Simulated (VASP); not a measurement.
Input:

```xyz
12
Lattice="4.5296 0.0000 0.0000 0.0000 6.4058 0.0000 0.0000 0.0000 28.7922" Properties=species:S:1:pos:R:3 pbc="T T T"
Sn     0.0000     0.0000     8.7342
Sn     2.2648     3.2029    10.9989
Sn     0.0000     0.0000    13.2637
Sn     2.2648     3.2029    15.5285
Sn     0.0000     0.0000    17.7932
Sn     2.2648     3.2029    20.0580
Te     2.2648     0.0000    10.9989
Te     0.0000     3.2029     8.7342
Te     2.2648     0.0000    15.5285
Te     0.0000     3.2029    13.2637
Te     2.2648     0.0000    20.0580
Te     0.0000     3.2029    17.7932
```

These are PBE GGA, VASP's PBE PAW potentials (set 64) (plane waves; VASP 6.6.1) values and carry that method's errors. Run with PREC = Normal, EDIFF = 1E-5, 400 eV cut-off, 5×3×1 Γ-centred mesh, Gaussian smearing of 0.050 eV, potentials Sn_d Te.

**Question.** The ions are relaxed in the fixed cell from these ideal positions, whose symmetry is kept, so they can move only along z and in-plane distortions are not tested. Predict the relaxed structure.

**Answer.** 
```xyz
12
Lattice="4.5296 0.0000 0.0000 0.0000 6.4058 0.0000 0.0000 0.0000 28.7922" Properties=species:S:1:pos:R:3 pbc="T T T"
Sn     0.0000     0.0000     8.8985
Sn     2.2648     3.2029    10.6106
Sn     0.0000     0.0000    13.5207
Sn     2.2648     3.2029    15.2715
Sn     0.0000     0.0000    18.1816
Sn     2.2648     3.2029    19.8936
Te     2.2648     0.0000    10.9070
Te     0.0000     3.2029     8.5984
Te     2.2648     0.0000    15.5628
Te     0.0000     3.2029    13.2294
Te     2.2648     0.0000    20.1938
Te     0.0000     3.2029    17.8852
```

**Question.** How much energy does the relaxation gain?

**Answer.** The energy (σ→0) changes by -48.1 meV/atom, in 16 ionic steps.

The cell is a thin slab with vacuum, built from SnTe (rock salt, which distorts at low temperature): (110) face.
